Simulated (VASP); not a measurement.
Calculation: r2SCAN meta-GGA, VASP's PBE PAW potentials (set 64) (plane waves; VASP).

The input files of a VASP run:

POSCAR:
```
Al2O
1.0
  0.0000000000   2.8059429219   2.8059429219
  2.8059429219   0.0000000000   2.8059429219
  2.8059429219   2.8059429219   0.0000000000
O Al
1 2
direct
  1.0000000000   1.0000000000   1.0000000000
  0.2500000000   0.2500000000   0.2500000000
  0.7500000000   0.7500000000   0.7500000000
```

### INCAR
```
ALGO  =  Normal
EDIFF  =  1E-6
EDIFFG  =  -0.02
ENCUT  =  520
IBRION  =  2
ISIF  =  3
ISMEAR  =  1
LASPH  =  .TRUE.
LCHARG  =  .FALSE.
LMIXTAU  =  .TRUE.
LREAL  =  .FALSE.
LWAVE  =  .FALSE.
METAGGA  =  R2SCAN
NELM  =  100
NSW  =  60
PREC  =  Accurate
SIGMA  =  0.1
SYSTEM  =  Al2O
```

KPOINTS:
```
Automatic mesh
0
Gamma
9 9 9
0 0 0
```

POTCAR, in this order: O Al (PBE.64 set). Program: vasp_std.

The resulting files:

OSZICAR:
```
       N       E                     dE             d eps       ncg     rms          rms(c)
DAV:   1     0.182739914656E+02    0.18274E+02   -0.50713E+03   700   0.104E+03
DAV:   2    -0.213136562417E+02   -0.39588E+02   -0.36979E+02   996   0.146E+02
DAV:   3    -0.238847193400E+02   -0.25711E+01   -0.25259E+01   814   0.405E+01
DAV:   4    -0.239090900018E+02   -0.24371E-01   -0.24312E-01   794   0.435E+00
DAV:   5    -0.239094196036E+02   -0.32960E-03   -0.32958E-03   796   0.547E-01    0.846E+00
DAV:   6    -0.185596608373E+02    0.53498E+01   -0.15902E+01   786   0.281E+01    0.545E+00
DAV:   7    -0.185275529310E+02    0.32108E-01   -0.28893E+00   718   0.114E+01    0.183E+00
DAV:   8    -0.186498508274E+02   -0.12230E+00   -0.60337E-01   708   0.682E+00    0.768E-01
DAV:   9    -0.186322635759E+02    0.17587E-01   -0.20604E-01   718   0.368E+00    0.149E-01
DAV:  10    -0.186611399972E+02   -0.28876E-01   -0.37015E-02   734   0.252E+00    0.985E-02
DAV:  11    -0.186435275854E+02    0.17612E-01   -0.33950E-02   706   0.230E+00    0.102E-01
DAV:  12    -0.186496423119E+02   -0.61147E-02   -0.78518E-03   720   0.889E-01    0.510E-02
DAV:  13    -0.186491685269E+02    0.47378E-03   -0.58035E-04   774   0.255E-01    0.447E-02
DAV:  14    -0.186494339086E+02   -0.26538E-03   -0.70944E-04   730   0.300E-01    0.203E-02
DAV:  15    -0.186498718087E+02   -0.43790E-03   -0.44311E-04   714   0.288E-01    0.114E-02
DAV:  16    -0.186498716142E+02    0.19447E-06   -0.41224E-06   792   0.213E-02
   1 F= -.18649872E+02 E0= -.18649784E+02  d E =-.186499E+02
```

**OUTCAR**
```
------------------------ aborting loop because EDIFF is reached ----------------------------------------
  FORCE on cell =-STRESS in cart. coord.  units (eV):
  Direction    XX          YY          ZZ          XY          YZ          ZX
  --------------------------------------------------------------------------------------
  Total        0.0103685      0.0103685      0.0103685     -0.0000000     -0.0000000      0.0000000
  in kB        0.3759753      0.3759753      0.3759753     -0.0000000     -0.0000000      0.0000000
  external PRESSURE =       0.3759753 kB  Pullay stress =       0.0000000 kB
  volume of cell :       44.18
      direct lattice vectors                 reciprocal lattice vectors
     0.000000000  2.805942922  2.805942922    -0.178193218  0.178193218  0.178193218
     2.805942922  0.000000000  2.805942922     0.178193218 -0.178193218  0.178193218
     2.805942922  2.805942922  0.000000000     0.178193218  0.178193218 -0.178193218
 POSITION                                       TOTAL-FORCE (eV/Angst)
 -----------------------------------------------------------------------------------
      0.00000      0.00000      0.00000        -0.000000      0.000000      0.000000
      1.40297      1.40297      1.40297         0.000000      0.000000      0.000000
      4.20891      4.20891      4.20891        -0.000000     -0.000000     -0.000000
 -----------------------------------------------------------------------------------
    total drift:                                0.000000     -0.000000     -0.000000
  FREE ENERGIE OF THE ION-ELECTRON SYSTEM (eV)
  ---------------------------------------------------
  free  energy   TOTEN  =       -18.6498716142 eV

  energy  without entropy=      -18.6496092251  energy(sigma->0) =      -18.64978415

 reached required accuracy - stopping structural energy minimisation
```
(Selected blocks of OUTCAR.)

### OUTCAR
```
 val. band max:        6.8053138427   @ k =  -0.4444   0.3333   0.1111

 cond. band min:       6.8540714150   @ k =  -0.2222   0.1111   0.0000


 Fermi energy:         6.8205080909

 k-point     1 :       0.0000    0.0000    0.0000
  band No.  band energies     occupation
      1     -13.8464      2.00000
      2      -0.7486      2.00000
      3       1.7306      2.00000
      4       1.7306      2.00000
      5       1.7306      2.00000
      6       8.5236     -0.00000
      7       8.5236     -0.00000
      8       8.5236     -0.00000
      9      12.4548      0.00000
     10      13.7348      0.00000

 k-point     2 :       0.1111    0.0000    0.0000
  band No.  band energies     occupation
      1     -13.8151      2.00000
      2      -0.9628      2.00000
      3       1.6825      2.00000
      4       1.6825      2.00000
      5       1.9575      2.00000
      6       7.9293     -0.00000
      7       8.6431     -0.00000
      8       8.6431     -0.00000
      9      12.5174      0.00000
     10      12.5174      0.00000

 k-point     3 :       0.2222    0.0000    0.0000
  band No.  band energies     occupation
      1     -13.7348      2.00000
      2      -1.3862      2.00000
      3       1.5683      2.00000
      4       1.5683      2.00000
      5       2.3449      2.00000
      6       7.0823     -0.00135
      7       8.8364      0.00000
      8       8.8364      0.00000
      9      11.7872      0.00000
     10      11.7872      0.00000

 k-point     4 :       0.3333    0.0000    0.0000
  band No.  band energies     occupation
      1     -13.6409      2.00000
      2      -1.7621      2.00000
      3       1.4500      2.00000
      4       1.4500      2.00000
      5       2.5235      2.00000
      6       6.6820      2.06461
      7       8.8089     -0.00000
      8       8.8089     -0.00000
      9      11.7893      0.00000
     10      11.7893      0.00000

 k-point     5 :       0.4444    0.0000    0.0000
...
```

The structure comes from a measured Al2O entry (Fm-3m) of the Crystallography Open Database, whose conditions weren't checked. It was relaxed first, which changed the volume by +43 %. So large a change means that the cell computed here is a hypothetical antifluorite Al2O, held in cubic symmetry and run without spin polarisation, and not the measured crystal. The start is the result of an earlier pass.
